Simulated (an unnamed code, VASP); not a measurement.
# Cross-check of PtF2 between VASP and the unnamed code, part 2 of 2

Wanted: the spread between two codes on one cell, functional and k mesh. The cell is generated by rule, not measured, and may not be a known phase. The cell comes out of the VASP series on this material, whose earlier steps may have relaxed, scaled or displaced it; both programs get it as it stands.

VASP 6.6.1 and the unnamed code.

So far: The structure; the unnamed code: band structure, PBEsol; VASP: band structure, PBEsol; Comparison.

The structure was built from a prototype and need not be the compound's stable phase.

## Step 5: unnamed code: band structure, PBEsol, spin-orbit coupling

Level of this step: the unnamed code beside VASP: Kohn-Sham DFT, plane waves, PBEsol, spin-orbit coupling (unnamed code).

Levels along a path test the potential and the projectors away from the mesh points.

The cell comes out of the VASP series on this material, whose earlier steps may have relaxed, scaled or displaced it; both programs get it as it stands.

File input.yaml:

```yaml
crystal:
  lattice:
    - [2.941561819, 0.0, 0.0]
    - [-1.470780909, 2.547467262, 0.0]
    - [0.0, 0.0, 5.30178]
  atoms:
    - { symbol: Pt, position: [0.0, 0.0, 0.0] }
    - { symbol: F, position: [0.333333333, 0.666666667, 0.2753036815] }
    - { symbol: F, position: [0.666666667, 0.333333333, 0.7246963185] }
hamiltonian:
  xc: pbesol
  pseudopotentials: { kind: paw_fr }
magnetization:
  noncollinear: true
  spin_orbit: true
kpoints:
  mp_grid: { grid: [10, 10, 6] }
  band_path:
    path:
      - [0.0, 0.0, 0.0]
      - [0.13333, 0.0, 0.0]
      - [0.3, 0.0, 0.0]
      - [0.46667, 0.0, 0.0]
      - [0.46667, 0.06667, 0.0]
      - [0.41111, 0.17778, 0.0]
      - [0.35556, 0.28889, 0.0]
      - [0.28889, 0.28889, 0.0]
      - [0.17778, 0.17778, 0.0]
      - [0.06667, 0.06667, 0.0]
      - [0.0, 0.0, 0.03333]
      - [0.0, 0.0, 0.2]
      - [0.0, 0.0, 0.36667]
      - [0.0, 0.0, 0.5]
      - [0.16667, 0.0, 0.5]
      - [0.3, 0.0, 0.5]
      - [0.46667, 0.0, 0.5]
      - [0.46667, 0.06667, 0.5]
      - [0.41111, 0.17778, 0.5]
      - [0.35556, 0.28889, 0.5]
      - [0.28889, 0.28889, 0.5]
      - [0.17778, 0.17778, 0.5]
      - [0.06667, 0.06667, 0.5]
      - [0.5, 0.0, 0.46667]
      - [0.5, 0.0, 0.3]
      - [0.5, 0.0, 0.13333]
      - [0.33333, 0.33333, 0.0]
      - [0.33333, 0.33333, 0.16667]
      - [0.33333, 0.33333, 0.33333]
      - [0.33333, 0.33333, 0.5]
    npoints: 1
scf:
  occupations: { method: gaussian, width: 0.02 }
  n_extra_bands: 14
output:
  forces: true
  stress: true
  eigenvalues: true
  write_density: true
  write_potential: true
  elf: true
  volumetric_format: npy
```

Started as:

```bash
$ dft run input.yaml --threads 2 --pin off --max-ram 4608MiB --backend cpu --events-out ev --progress --plain --runs-dir out
```

Numbers of over 12 decimals in the logs are rounded to 6 here.

Log:

```text
[...]
non-collinear run that drives no moment, with spin-orbit: no starting moment large enough to seed its density (crystal.atoms[].spin), no starting occupations that ask for one, no magnetisation constraint and no magnetic field, so the semilocal B_xc is pinned to zero
Crystal: 3 atoms, lattice volume = 39.729 Å³
[...]
k-point 0: bands = [... 28 lower, 7.3037, 7.3037, 8.9336, 8.9336, 9.2131, 9.2131, 9.6038, 9.6038, ... 10 higher]
  k-point 1: bands = [... 28 lower, 7.3200, 7.3200, 8.9670, 8.9670, 9.2249, 9.2249, 9.7873, 9.7873, ... 10 higher]
  k-point 2: bands = [... 28 lower, 7.3446, 7.3446, 9.0154, 9.0154, 9.2484, 9.2484, 10.1916, 10.1916, ... 10 higher]
  k-point 71: bands = [... 28 lower, 8.3876, 8.3876, 9.6794, 9.6794, 9.7681, 9.7681, 15.6160, 15.6160, ... 10 higher]
[key lines of the parts left out:]
SCF converged after 11 iterations
Magnetization: |M| = 0.0000 μB,  M = (+0.0000, +0.0000, +0.0000) μB
Free energy (F): -14013.734954 eV
Fermi energy:    9.501191 eV
P = ⅓ Tr σ = 5.0578 GPa (50.578 kbar)
```

Elapsed: 33 s, on 2 threads of Arm Neoverse N1, shared host; peak memory 0.51 GiB.

## Step 6: VASP: band structure, PBEsol, spin-orbit coupling

The same cell, functional, mesh and smearing now go to VASP, with its own data sets and cutoff.

File INCAR:

```
SYSTEM = PtF2
PREC = Accurate
ENCUT = 520
EDIFF = 1E-06
NELM = 100
ISMEAR = 0
SIGMA = 0.02
LREAL = .FALSE.
ALGO = Normal
GGA = PS
LNONCOLLINEAR = .TRUE.
MAGMOM = 0 0 0 0 0 0 0 0 0
NBANDS = 36
GGA_COMPAT = .FALSE.
LASPH = .TRUE.
LSORBIT = .TRUE.
LMAXMIX = 4
LORBIT = 11
LWAVE = .FALSE.
LCHARG = .FALSE.
KPAR = 4
ISIF = 2
```

File POSCAR:

```
PtF2
1.0
    2.9415618190      0.0000000000      0.0000000000
   -1.4707809090      2.5474672620      0.0000000000
    0.0000000000      0.0000000000      5.3017800000
Pt F
1 2
Direct
    0.0000000000      0.0000000000      0.0000000000
    0.3333333330      0.6666666670      0.2753036815
    0.6666666670      0.3333333330      0.7246963185
```

File KPOINTS:

```
Automatic mesh
0
Gamma
10 10 6
0 0 0
```

File KPOINTS_OPT:

```
Line mode
16
Line-mode
Reciprocal
  0.00000000   0.00000000   0.00000000 GAMMA
  0.50000000   0.00000000   0.00000000 M

  0.50000000   0.00000000   0.00000000 M
  0.33333333   0.33333333   0.00000000 K

  0.33333333   0.33333333   0.00000000 K
  0.00000000   0.00000000   0.00000000 GAMMA

  0.00000000   0.00000000   0.00000000 GAMMA
  0.00000000   0.00000000   0.50000000 A

  0.00000000   0.00000000   0.50000000 A
  0.50000000   0.00000000   0.50000000 L

  0.50000000   0.00000000   0.50000000 L
  0.33333333   0.33333333   0.50000000 H

  0.33333333   0.33333333   0.50000000 H
  0.00000000   0.00000000   0.50000000 A

  0.50000000   0.00000000   0.50000000 L
  0.50000000   0.00000000   0.00000000 M

  0.33333333   0.33333333   0.00000000 K
  0.33333333   0.33333333   0.50000000 H
```

The projector-augmented-wave data sets are Pt and F (PBE family, release 64).

Started as:

```bash
$ mpirun -np 4 vasp_ncl
```

Log:

```text
[banner, memory and clock lines left out]
running    4 mpi-ranks, on    1 nodes
[...]
[... a notice as in an earlier step ...]

 LDA part: xc-table for (Slater+PW92), standard interpolation
 POSCAR, INCAR and KPOINTS ok, starting setup
[...]
entering main loop
       N       E                     dE             d eps       ncg     rms          rms(c)
DAV:   1     0.163019353100E+03    0.16302E+03   -0.13125E+04  5224   0.129E+03
DAV:   2    -0.589898004199E+01   -0.16892E+03   -0.16012E+03  5856   0.320E+02
DAV:   3    -0.138650163056E+02   -0.79660E+01   -0.78078E+01  6024   0.679E+01
DAV:   4    -0.139282080487E+02   -0.63192E-01   -0.63146E-01  5812   0.651E+00
[...]
DAV:  13    -0.119486171385E+02    0.24947E-05   -0.90125E-06  5988   0.279E-02    0.916E-03
DAV:  14    -0.119486185909E+02   -0.14523E-05   -0.62701E-06  5784   0.235E-02    0.580E-03
DAV:  15    -0.119486181027E+02    0.48813E-06   -0.16060E-06  4544   0.125E-02
   1 F= -.11948618E+02 E0= -.11948237E+02  d E =-.761908E-03  mag=     0.0000     0.0000     0.0000
 Start KPOINTS_OPT (optional k-point list driver)
k-point batch [1-72\144]
       N       E                     dE             ncg
DAV:   1     0.622889319996E+04   -0.28578E+05     5192
DAV:   2    -0.602040792742E+04   -0.12249E+05     5944
DAV:   3    -0.655685551684E+04   -0.53645E+03     5876
DAV:   4    -0.656152826035E+04   -0.46727E+01     5900
DAV:   5    -0.656159022894E+04   -0.61969E-01     5764
DAV:   6    -0.656159159126E+04   -0.13623E-02     5908
DAV:   7    -0.656159162783E+04   -0.36575E-04     5772
DAV:   8    -0.656159162873E+04   -0.89190E-06     4016
k-point batch [73-144\144]
       N       E                     dE             ncg
DAV:   1     0.563474496596E+04   -0.60452E+05     5200
DAV:   2    -0.598474796724E+04   -0.11619E+05     5884
DAV:   3    -0.652803648655E+04   -0.54329E+03     6036
DAV:   4    -0.653318748947E+04   -0.51510E+01     5888
DAV:   5    -0.653325569027E+04   -0.68201E-01     5864
DAV:   6    -0.653325719714E+04   -0.15069E-02     5960
DAV:   7    -0.653325723746E+04   -0.40318E-04     5888
DAV:   8    -0.653325723843E+04   -0.97706E-06     3936
```

OUTCAR, selected parts (step 6):

```text
  Total        1.1753863      1.1753863      1.2875899      0.0000000     -0.0000000      0.0000000
  in kB       47.4004971     47.4004971     51.9253981      0.0000000     -0.0000000      0.0000000
  external PRESSURE =      48.9087975 kB  Pullay stress =       0.0000000 kB

 POSITION                                       TOTAL-FORCE (eV/Angst)
 -----------------------------------------------------------------------------------
      0.00000      0.00000      0.00000        -0.000000      0.000000      0.000000
     -0.00000      1.69831      1.45960         0.000000      0.000000      0.403049
      1.47078      0.84916      3.84218        -0.000000      0.000000     -0.403049
 -----------------------------------------------------------------------------------
    total drift:                                0.000000     -0.000000     -0.000000

  FREE ENERGIE OF THE ION-ELECTRON SYSTEM (eV)
  ---------------------------------------------------
  free  energy   TOTEN  =       -11.9486181027 eV

  energy  without entropy=      -11.9478561946  energy(sigma->0) =      -11.94823715

 magnetization (x)
# of ion       s       p       d       tot
------------------------------------------
    1       -0.000   0.000   0.000  -0.000
    2       -0.000   0.000   0.000  -0.000
    3       -0.000  -0.000   0.000  -0.000
--------------------------------------------------
tot         -0.000  -0.000   0.000  -0.000

 magnetization (y)
# of ion       s       p       d       tot
------------------------------------------
    1        0.000   0.000  -0.000  -0.000
    2        0.000   0.000   0.000   0.000
    3        0.000   0.000   0.000   0.000
--------------------------------------------------
tot          0.000   0.000  -0.000   0.000

 magnetization (z)
# of ion       s       p       d       tot
------------------------------------------
    1        0.000   0.000   0.000   0.000
    2        0.000   0.000   0.000   0.000
    3        0.000   0.000   0.000   0.000
--------------------------------------------------
tot          0.000   0.000   0.000   0.000

[... 1 part as in an earlier step ...]

[... 2 further parts left out ...]
[key lines of the parts left out:]
E-fermi :   3.5566
```

The run ends at a pressure of 4.89 GPa, with forces up to 0.40 eV/Å.

## Step 7: Side by side

What differs besides the data sets and the points named for the pairs above, as far as they apply: spin-orbit coupling enters by fully relativistic files in the unnamed code and inside the spheres in VASP; the data sets hold 32 valence electrons in the unnamed code (fully relativistic PAW (standard-fr) files) and 24 in VASP. Total energies have different zeros and are not compared.

The two programs side by side:

```
      quantity  unnamed  VASP  difference
pressure (GPa)    5.06  4.89       +0.17
```

Forces (eV/Å; atoms numbered as in POSCAR):

```
atom       unnamed x, y, z          VASP x, y, z
 Pt1   0.000, 0.000, 0.000   0.000, 0.000, 0.000
  F2   0.000, 0.000, 0.402   0.000, 0.000, 0.403
  F3  0.000, 0.000, -0.402  0.000, 0.000, -0.403
```

The forces differ by 0.7 meV/Å r.m.s., which is 0.4 % of the r.m.s. force of 0.19 eV/Å (both taken over all components). Levels from 3 eV below to 2 eV above the Fermi level differ by 12 meV r.m.s. and 27 meV at most; each VASP level is matched to the nearest of the unnamed code, which flatters the figure a little. The unnamed code's pressure holds a Pulay correction of 0.68 GPa; VASP's holds none.

## Step 8: Results

```
r.m.s. difference of levels near the Fermi level (band structure, PBEsol)                      : 6.7 meV
r.m.s. force difference (band structure, PBEsol)                                               : 12 meV/Å
r.m.s. difference of levels near the Fermi level (band structure, PBEsol, spin-orbit coupling) : 12 meV
```

In words: The r.m.s. force difference is 12 meV/Å (band structure, PBEsol), at about the 12 meV/Å picked in this series as the mark of a large difference. Differences of this kind measure data sets and numerical settings, not the functional's error against experiment.

[Lines on the potential files, build, host, timing and source positions are cut from VASP's logs without a mark.]

[Logs are printed without paths, hosts, clocks, repeated set-up lines and the standing remarks that a program may print on its own settings, such as how far it seeks lower states.]

[Hosts, paths, dates, database ids (printed as entryN), source tags and the programs' standing remarks are cut or masked in the printed files.]
